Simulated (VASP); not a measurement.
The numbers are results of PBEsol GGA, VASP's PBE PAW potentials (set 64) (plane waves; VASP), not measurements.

VASP input:

### INCAR
```
SYSTEM = Co2N
PREC = Accurate
ENCUT = 520
EDIFF = 1E-7
NELM = 100
ALGO = Normal
LREAL = .FALSE.
LASPH = .TRUE.
ISMEAR = 0
SIGMA = 0.05
GGA = PS
LMAXMIX = 4
LWAVE = .FALSE.
LCHARG = .FALSE.
LORBIT = 11
ICHARG = 11
```

POSCAR:
```
Co2N
1
    4.2224390177    -0.0000000000     0.0000000000
   -0.0000000000     4.4825550180     0.0000000000
    0.0000000000     0.0000000000     2.7938677454
Co N
4 2
Direct
  0.7317078999   0.8262691774   0.5000000000
  0.2682921001   0.1737308226   0.5000000000
  0.2317078999   0.6737308226   1.0000000000
  0.7682921001   0.3262691774   0.0000000000
  0.0000000000   0.5000000000   0.5000000000
  0.5000000000   1.0000000000   0.0000000000
```

### KPOINTS
```
k-points along high-symmetry lines
7
Line-mode
Reciprocal
  0.000000   0.000000   0.000000 ! GAMMA
  0.500000   0.000000   0.000000 ! X

  0.500000   0.000000   0.000000 ! X
  0.500000   0.500000   0.000000 ! S

  0.500000   0.500000   0.000000 ! S
  0.000000   0.500000   0.000000 ! Y

  0.000000   0.500000   0.000000 ! Y
  0.000000   0.000000   0.000000 ! GAMMA

  0.000000   0.000000   0.000000 ! GAMMA
  0.000000   0.000000   0.500000 ! Z

  0.000000   0.000000   0.500000 ! Z
  0.500000   0.000000   0.500000 ! U

  0.500000   0.000000   0.500000 ! U
  0.500000   0.500000   0.500000 ! R

  0.500000   0.500000   0.500000 ! R
  0.000000   0.500000   0.500000 ! T

  0.000000   0.500000   0.500000 ! T
  0.000000   0.000000   0.500000 ! Z

  0.500000   0.000000   0.000000 ! X
  0.500000   0.000000   0.500000 ! U

  0.000000   0.500000   0.000000 ! Y
  0.000000   0.500000   0.500000 ! T

  0.500000   0.500000   0.000000 ! S
  0.500000   0.500000   0.500000 ! R
```

POTCAR, in this order: Co N (PBE.64 set). Program: vasp_std. Read from the step before: CHGCAR.

The run wrote:

File OUTCAR:
```
 ion  position               nearest neighbor table
   1  0.732  0.826  0.500-   5 1.85   6 1.87   6 1.87   2 2.50   3 2.62   3 2.62   3 2.62   3 2.62
                             4 2.65   4 2.65   4 2.65   4 2.65   2 2.75
   2  0.268  0.174  0.500-   5 1.85   6 1.87   6 1.87   1 2.50   4 2.62   4 2.62   4 2.62   4 2.62
                             3 2.65   3 2.65   3 2.65   3 2.65   1 2.75
   3  0.232  0.674  0.000-   6 1.85   5 1.87   5 1.87   4 2.50   1 2.62   1 2.62   1 2.62   1 2.62
                             2 2.65   2 2.65   2 2.65   2 2.65   4 2.75
   4  0.768  0.326  0.000-   6 1.85   5 1.87   5 1.87   3 2.50   2 2.62   2 2.62   2 2.62   2 2.62
                             1 2.65   1 2.65   1 2.65   1 2.65   3 2.75
   5  0.000  0.500  0.500-   1 1.85   2 1.85   3 1.87   4 1.87   3 1.87   4 1.87
   6  0.500  0.000  0.000-   3 1.85   4 1.85   1 1.87   2 1.87   1 1.87   2 1.87
  LATTYP: Found a simple orthorhombic cell.
 ALAT       =     2.7938677454
 B/A-ratio  =     1.5113238716
 C/A-ratio  =     1.6044263460
 Subroutine PRICEL returns:
 Original cell was already a primitive cell.
 Subroutine GETGRP returns: Found  8 space group operations
The static configuration has the point symmetry C_2h.
 The point group associated with its full space group is D_2h.
The dynamic configuration has the point symmetry C_2h.
 Subroutine INISYM returns: Found  8 space group operations
   k-points           NKPTS =     84   k-points in BZ     NKDIM =     84   number of bands    NBANDS=     27
   number of dos      NEDOS =    301   number of ions     NIONS =      6
   total plane-waves  NPLWV =  27648
   dimension x,y,z NGX =    32 NGY =   36 NGZ =   24
   dimension x,y,z NGXF=    64 NGYF=   72 NGZF=   48
   ions per type =               4   2
   PREC   = accura    normal or accurate (medium, high low for compatibility)
   ISTART =      0    job   : 0-new  1-cont  2-samecut
   ICHARG =     11    charge: 1-file 2-atom 10-const
   ISPIN  =      1    spin polarized calculation?
   LNONCOLLINEAR =      F non collinear calculations
   LSORBIT =      F    spin-orbit coupling
   INIWAV =      1    electr: 0-lowe 1-rand  2-diag
   ENCUT  =  520.0 eV  38.22 Ry    6.18 a.u.   7.85  8.33  5.19*2*pi/ulx,y,z
   NELM   =    100;   NELMIN=  2; NELMDL= -5     # of ELM steps
   EDIFF  = 0.1E-06   stopping-criterion for ELM
   LREAL  =      F    real-space projection
   NLSPLINE    = F    spline interpolate recip. space projectors
...
```

### OSZICAR
```
       N       E                     dE             d eps       ncg     rms          rms(c)
DAV:   1     0.354331759844E+03    0.35433E+03   -0.22176E+04  4544   0.232E+03
DAV:   2    -0.298139469559E+01   -0.35731E+03   -0.34798E+03  4545   0.446E+02
DAV:   3    -0.456744481607E+02   -0.42693E+02   -0.40952E+02  5990   0.168E+02
DAV:   4    -0.481207684241E+02   -0.24463E+01   -0.23926E+01  6256   0.371E+01
DAV:   5    -0.481768778395E+02   -0.56109E-01   -0.55889E-01  5788   0.569E+00
DAV:   6    -0.481788091017E+02   -0.19313E-02   -0.19308E-02  6477   0.878E-01
DAV:   7    -0.481788718739E+02   -0.62772E-04   -0.62771E-04  6419   0.143E-01
DAV:   8    -0.481788732507E+02   -0.13768E-05   -0.13769E-05  6520   0.200E-02
DAV:   9    -0.481788732736E+02   -0.22876E-07   -0.21246E-07  4333   0.272E-03
   1 F= -.48178873E+02 E0= -.48173146E+02  d E =-.114554E-01
```

File OUTCAR:
```
 val. band max:       10.8723053382   @ k =   0.2500   0.5000   0.5000

 cond. band min:      10.8839868787   @ k =   0.0000   0.4167   0.5000



 k-point     1 :       0.0000    0.0000    0.0000
  band No.  band energies     occupation
      1      -7.5765      2.00000
      2      -5.9131      2.00000
      3       2.3085      2.00000
      4       2.4013      2.00000
      5       3.4718      2.00000
      6       3.9979      2.00000
      7       4.4690      2.00000
      8       5.6590      2.00000
      9       5.7732      2.00000
     10       6.8284      2.00000
     11       8.5515      2.00000
     12       8.7494      2.00000
     13       8.7714      2.00000
     14       8.7997      2.00000
     15       8.9552      2.00000
     16       9.0456      2.00000
     17       9.1679      2.00000
     18       9.2135      2.00000
     19       9.5652      2.00000
     20      10.4216      2.00000
     21      10.5194      2.00000
     22      10.6853      2.00000
     23      11.0721      0.00000
     24      11.2286      0.00000
     25      11.4485      0.00000
     26      11.6971      0.00000
     27      11.9158      0.00000

 k-point     2 :       0.0833    0.0000    0.0000
  band No.  band energies     occupation
      1      -7.5491      2.00000
      2      -5.9419      2.00000
      3       2.3198      2.00000
      4       2.4206      2.00000
      5       3.4957      2.00000
      6       3.9669      2.00000
      7       4.3593      2.00000
      8       5.5880      2.00000
      9       5.8875      2.00000
     10       6.8549      2.00000
     11       8.6165      2.00000
     12       8.6789      2.00000
     13       8.7618      2.00000
     14       8.8693      2.00000
     15       8.8829      2.00000
     16       9.0206      2.00000
     17       9.1418      2.00000
     18       9.2948      2.00000
     19       9.6260      2.00000
     20      10.3130      2.00000
     21      10.5151      2.00000
     22      10.7056      2.00000
...
```

The density is held fixed in this step, so its total energy and stress have no physical meaning.

The structure comes from a computed database's Co2N entry (Pnnm); how it stands against other phases isn't given here. It was relaxed first. The run is not spin-polarised, so no magnetic state was tried.
